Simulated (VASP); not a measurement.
# TaAl3 (Im-3m) in VASP: single point with PBE

Aim: the single point of TaAl3 with PBE.

All numbers are computed with VASP 6.6.1; they aren't measurements. Logs are shortened: lines on timing, memory, paths and dates and some standing lists are left out, and cuts for length are marked.

**1. The cell of the first run**

It takes space group Im-3m (No. 229, cubic). The conventional cell has a = 5.454 Å, b = 5.454 Å, c = 5.454 Å, α = 90.00°, β = 90.00°, γ = 90.00°. Ta (site symmetry m-3m) has 6 Al at 2.73 Å within 3.6 Å. Within 3.6 Å of Al (site symmetry 4/mmm) lie 2 Ta at 2.73 Å and 4 Al at 2.73 Å.

The cell was generated, and may not be a known phase.

**2. Single point, PBE**

INCAR reads:

```
PREC = Accurate
ENCUT = 500
EDIFF = 1E-6
ISMEAR = 0
SIGMA = 0.1
LREAL = F
LASPH = T
NELM = 120
ALGO = Normal
ISIF = 2
LWAVE = F
LCHARG = F
GGA = PE
NBANDS = 18
GGA_COMPAT = F
```

KPOINTS reads:

```
Automatic mesh
0
Gamma
  4 4 4
```

POSCAR reads:

```
TaAl3
1.0
   -2.7267708545      2.7267708545      2.7267708545
    2.7267708545     -2.7267708545      2.7267708545
    2.7267708545      2.7267708545     -2.7267708545
Ta Al
1 3
Direct
    0.0000000000      0.0000000000      0.0000000000
    0.0000000000      0.5000000000      0.5000000000
    0.5000000000      0.0000000000      0.5000000000
    0.5000000000      0.5000000000      0.0000000000
```

Potentials or basis: VASP PAW PBE potentials, release 64 (Ta_pv, Al).

The run is started by

```bash
$ cat potpaw_PBE.64/Ta_pv/POTCAR potpaw_PBE.64/Al/POTCAR > POTCAR
$ mpirun -np 1 vasp_std > vasp.out
```

OUTCAR:

```text
PREC = Accurate
   ENCUT = 500
   EDIFF = 1E-6
   ISMEAR = 0
   LREAL = F
   LASPH = T
   NELM = 120
   ISIF = 2
   GGA = PE

 ion  position               nearest neighbor table
   1  0.000  0.000  0.000-   2 2.73   3 2.73   4 2.73   2 2.73   3 2.73   4 2.73
   2  0.000  0.500  0.500-   1 2.73   3 2.73   4 2.73   1 2.73   4 2.73   3 2.73
   3  0.500  0.000  0.500-   1 2.73   2 2.73   4 2.73   4 2.73   1 2.73   2 2.73
   4  0.500  0.500  0.000-   1 2.73   2 2.73   3 2.73   3 2.73   2 2.73   1 2.73

  LATTYP: Found a body centered cubic cell.
 ALAT       =     5.4535417090

  Lattice vectors:

 A1 = (  -2.7267708545,   2.7267708545,   2.7267708545)
 A2 = (   2.7267708545,  -2.7267708545,   2.7267708545)
 A3 = (   2.7267708545,   2.7267708545,  -2.7267708545)

Analysis of symmetry for initial positions (statically):
=====================================================================
 Subroutine PRICEL returns:
 Original cell was already a primitive cell.

 Routine SETGRP: Setting up the symmetry group for a
 body centered cubic supercell.

 Subroutine GETGRP returns: Found 48 space group operations
 (whereof 48 operations were pure point group operations)
 out of a pool of 48 trial point group operations.

The static configuration has the point symmetry O_h .

Analysis of symmetry for dynamics (positions and initial velocities):
=====================================================================
 Subroutine PRICEL returns:
 Original cell was already a primitive cell.

 Routine SETGRP: Setting up the symmetry group for a
 body centered cubic supercell.

 Subroutine GETGRP returns: Found 48 space group operations
 (whereof 48 operations were pure point group operations)
 out of a pool of 48 trial point group operations.

The dynamic configuration has the point symmetry O_h .

 Subroutine INISYM returns: Found 48 space group operations
 (whereof 48 operations are pure point group operations),
 and found     1 'primitive' translations

----------------------------------------------------------------------------------------

                                     Primitive cell

  volume of cell :      81.0972

  direct lattice vectors                    reciprocal lattice vectors
    -2.726770854  2.726770854  2.726770854     0.000000000  0.183367077  0.183367077
     2.726770854 -2.726770854  2.726770854     0.183367077  0.000000000  0.183367077
     2.726770854  2.726770854 -2.726770854     0.183367077  0.183367077  0.000000000

  length of vectors
     4.722905661  4.722905661  4.722905661     0.259320207  0.259320207  0.259320207

  position of ions in fractional coordinates (direct lattice)
     0.000000000  0.000000000  0.000000000
     0.000000000  0.500000000  0.500000000
     0.500000000  0.000000000  0.500000000
     0.500000000  0.500000000  0.000000000

  ion indices of the primitive-cell ions
   primitive index   ion index
                 1           1
                 2           2
                 3           3
                 4           4

----------------------------------------------------------------------------------------

 KPOINTS: Automatic mesh

Automatic generation of k-mesh.
 Grid dimensions read from file:
 generate k-points for:    4    4    4

 Generating k-lattice:

  Cartesian coordinates                     Fractional coordinates (reciprocal lattice)
     0.000000000  0.045841769  0.045841769     0.250000000  0.000000000  0.000000000
     0.045841769  0.000000000  0.045841769     0.000000000  0.250000000  0.000000000
     0.045841769  0.045841769  0.000000000     0.000000000  0.000000000  0.250000000

  Length of vectors
     0.064830052  0.064830052  0.064830052

  Shift w.r.t. Gamma in fractional coordinates (k-lattice)
     0.000000000  0.000000000  0.000000000

 Subroutine IBZKPT returns following result:
 ===========================================

 Found      8 irreducible k-points:

 Following reciprocal coordinates:
            Coordinates               Weight
  0.000000  0.000000  0.000000      1.000000
  0.250000  0.000000  0.000000     12.000000
  0.500000  0.000000  0.000000      6.000000
  0.250000  0.250000  0.000000     24.000000
  0.250000  0.250000  0.250000      2.000000
 -0.250000  0.250000  0.250000      6.000000
  0.500000  0.500000  0.250000     12.000000
  0.500000  0.500000  0.500000      1.000000
   k-points           NKPTS =      8   k-points in BZ     NKDIM =      8   number of bands    NBANDS=     18
   number of dos      NEDOS =    301   number of ions     NIONS =      4
   total plane-waves  NPLWV =  46656
   dimension x,y,z NGX =    36 NGY =   36 NGZ =   36
   dimension x,y,z NGXF=    72 NGYF=   72 NGZF=   72
   ions per type =               1   3
   NGX,Y,Z   is equivalent  to a cutoff of  12.67, 12.67, 12.67 a.u.
   NGXF,Y,Z  is equivalent  to a cutoff of  25.34, 25.34, 25.34 a.u.
 SYSTEM =  unknown system
   PREC   = accura    normal or accurate (medium, high low for compatibility)
   ISTART =      0    job   : 0-new  1-cont  2-samecut
   ICHARG =      2    charge: 1-file 2-atom 10-const
   ISPIN  =      1    spin polarized calculation?
   LNONCOLLINEAR =      F non collinear calculations
   LSORBIT =      F    spin-orbit coupling
   LASPH  =      T    aspherical Exc in radial PAW
   ENCUT  =  500.0 eV  36.75 Ry    6.06 a.u.   8.61  8.61  8.61*2*pi/ulx,y,z
   NELM   =    120;   NELMIN=  2; NELMDL= -5     # of ELM steps
   EDIFF  = 0.1E-05   stopping-criterion for ELM
   LREAL  =      F    real-space projection
[... 7 lines left out ...]
   TEBEG  =    0.0;   TEEND  =   0.0 temperature during run
   PSTRESS=    0.0 pullay stress
   NELECT =      20.0000    total number of electrons
   NUPDOWN=      -1.0000    fix difference up-down
   EMIN   =  10.00;   EMAX   =-10.00  energy-range for DOS
   EFERMI =   0.00;   METHOD = LEGACY
   ISMEAR =     0;   SIGMA  =   0.10  broadening in eV -4-tet -1-fermi 0-gaus
   EFERMI_NEDOS =   21; number of points for ismear=-14 and -15
   IALGO  =     38    algorithm
   IMIX   =      4    mixing-type and parameters
     AMIX     =   0.40;   BMIX     =  1.00
     AMIX_MAG =   1.60;   BMIX_MAG =  1.00
  volume/ion in A,a.u.               =      20.27       136.82
  Fermi-wavevector in a.u.,A,eV,Ry     =   1.026635  1.940059 14.340269  1.053980
  Thomas-Fermi vector in A             =   2.160538
   LORBIT       =      0    0 simple, 1 ext, 2 COOP (PROOUT), +10 PAW based schemes
   GGA     = PE    functional components
   LHFCALC =     F    Hartree Fock is set to
   AEXX    =    0.0000 exact exchange contribution
   IVDW    =     0    specifies the selected vdW correction
   LEPSILON=     F    determine dielectric tensor
   LRPA    =     F    only Hartree local field effects (RPA)
 non-spin polarized calculation
 Gauss-broadening in eV      SIGMA  =   0.10
  energy-cutoff  :      500.00
  volume of cell :       81.10
 maximum number of plane-waves:      2112
 NGX is ok and might be reduce to    36
   NGX = 17   NGY = 17   NGZ = 17

 number of electron      20.0000000 magnetization

 Free energy of the ion-electron system (eV)
  ---------------------------------------------------
  ext. energy  EPLUGINS =         0.00000000
  ---------------------------------------------------
  free energy    TOTEN  =       -19.99677937 eV

  energy without entropy =      -19.98213578  energy(sigma->0) =      -19.98945757

 E-fermi :   5.4345     XC(G=0): -10.0566

 val. band max:        5.3365655002   @ k =   0.2500   0.2500   0.0000
 cond. band min:       5.4413671374   @ k =   0.5000   0.0000   0.0000
 fundamental gap:      0.1048016372
 Fermi energy:         5.4344859560

 k-point     1 :       0.0000    0.0000    0.0000
  band No.  band energies     occupation
      1     -29.2799      2.00000
      2     -29.2799      2.00000
      3     -29.2799      2.00000
      4      -3.7493      2.00000
      5       3.2405      2.00000
      6       3.2405      2.00000
[... 10 lines left out ...]
     17       8.6865      0.00000
     18       9.0126      0.00000

 k-point     2 :       0.2500    0.0000    0.0000
  band No.  band energies     occupation
      1     -29.2821      2.00000
      2     -29.2806      2.00000
      3     -29.2802      2.00000
      4      -3.0832      2.00000
      5       1.2929      2.00000
      6       2.9935      2.00000
[... 10 lines left out ...]
     17      10.3842      0.00000
     18      10.9917      0.00000

 k-point     3 :       0.5000    0.0000    0.0000
  band No.  band energies     occupation
      1     -29.2844      2.00000
      2     -29.2813      2.00000
      3     -29.2806      2.00000
      4      -1.2824      2.00000
      5      -1.1708      2.00000
      6       2.5511      2.00000
[... 10 lines left out ...]
     17       9.0887      0.00000
     18      13.1492      0.00000

 k-point     4 :       0.2500    0.2500    0.0000
  band No.  band energies     occupation
      1     -29.2836      2.00000
      2     -29.2819      2.00000
      3     -29.2808      2.00000
      4      -1.8240      2.00000
      5       0.1109      2.00000
      6       0.8802      2.00000
[... 10 lines left out ...]
     17      10.2021      0.00000
     18      11.3051      0.00000

 k-point     5 :       0.2500    0.2500    0.2500
  band No.  band energies     occupation
      1     -29.2825      2.00000
      2     -29.2825      2.00000
      3     -29.2825      2.00000
      4      -0.2466      2.00000
      5      -0.2466      2.00000
      6      -0.2466      2.00000
[... 10 lines left out ...]
     17      11.6625      0.00000
     18      11.6625      0.00000

 k-point     6 :      -0.2500    0.2500    0.2500
  band No.  band energies     occupation
      1     -29.2825      2.00000
      2     -29.2813      2.00000
      3     -29.2813      2.00000
      4      -2.4598      2.00000
      5       0.7274      2.00000
      6       2.5997      2.00000
[... 10 lines left out ...]
     17      10.8862      0.00000
     18      11.2014      0.00000

 k-point     7 :       0.5000    0.5000    0.2500
  band No.  band energies     occupation
      1     -29.2836      2.00000
      2     -29.2820      2.00000
      3     -29.2817      2.00000
      4      -0.9410      2.00000
      5      -0.6624      2.00000
      6       1.1949      2.00000
[... 10 lines left out ...]
     17      11.3708      0.00000
     18      12.7929      0.00000

 k-point     8 :       0.5000    0.5000    0.5000
  band No.  band energies     occupation
      1     -29.2827      2.00000
      2     -29.2827      2.00000
      3     -29.2827      2.00000
      4      -0.4127      2.00000
      5      -0.4127      2.00000
      6       2.0500      2.00000
[... 10 lines left out ...]
     17       9.5762      0.00000
     18      13.9795      0.00000

------------------------ aborting loop because EDIFF is reached ----------------------------------------

  FORCE on cell =-STRESS in cart. coord.  units (eV):
  Direction    XX          YY          ZZ          XY          YZ          ZX
  --------------------------------------------------------------------------------------
  -------------------------------------------------------------------------------------
  Total       -0.0328002     -0.0328002     -0.0328002     -0.0000000     -0.0000000     -0.0000000
  in kB       -0.6480094     -0.6480094     -0.6480094     -0.0000000     -0.0000000     -0.0000000
  external PRESSURE =      -0.6480094 kB  Pullay stress =       0.0000000 kB

 VOLUME and BASIS-vectors are now :
 -----------------------------------------------------------------------------
  energy-cutoff  :      500.00
  volume of cell :       81.10
      direct lattice vectors                 reciprocal lattice vectors
    -2.726770854  2.726770854  2.726770854     0.000000000  0.183367077  0.183367077
     2.726770854 -2.726770854  2.726770854     0.183367077  0.000000000  0.183367077
     2.726770854  2.726770854 -2.726770854     0.183367077  0.183367077  0.000000000

 POSITION                                       TOTAL-FORCE (eV/Angst)
 -----------------------------------------------------------------------------------
      0.00000      0.00000      0.00000        -0.000000      0.000000     -0.000000
      2.72677      0.00000      0.00000        -0.000000      0.000000     -0.000000
      0.00000      2.72677      0.00000         0.000000     -0.000000     -0.000000
      0.00000      0.00000      2.72677         0.000000      0.000000      0.000000
 -----------------------------------------------------------------------------------
    total drift:                                0.000000     -0.000000     -0.000000

  FREE ENERGIE OF THE ION-ELECTRON SYSTEM (eV)
  ---------------------------------------------------
  free  energy   TOTEN  =       -19.9967793723 eV

  energy  without entropy=      -19.9821357756  energy(sigma->0) =      -19.98945757
```

It took 10 s on 1 thread of Intel Xeon (Emerald Rapids), shared host; peak memory 0.2 GiB.

What came out:

* Free energy: -19.9968 eV
* Pressure: -0.1 GPa
* Band gap on the k mesh: zero (bands 10 and 11 overlap by 1.44 eV)

Caveat: the k points lie up to 0.41 Å⁻¹ apart, too coarse for converged energies and pressures of a metal; spin-orbit coupling is left out, which moves the levels of the heavy elements.

The gap in the log of VASP goes by the Fermi energy; the results here count the filled bands.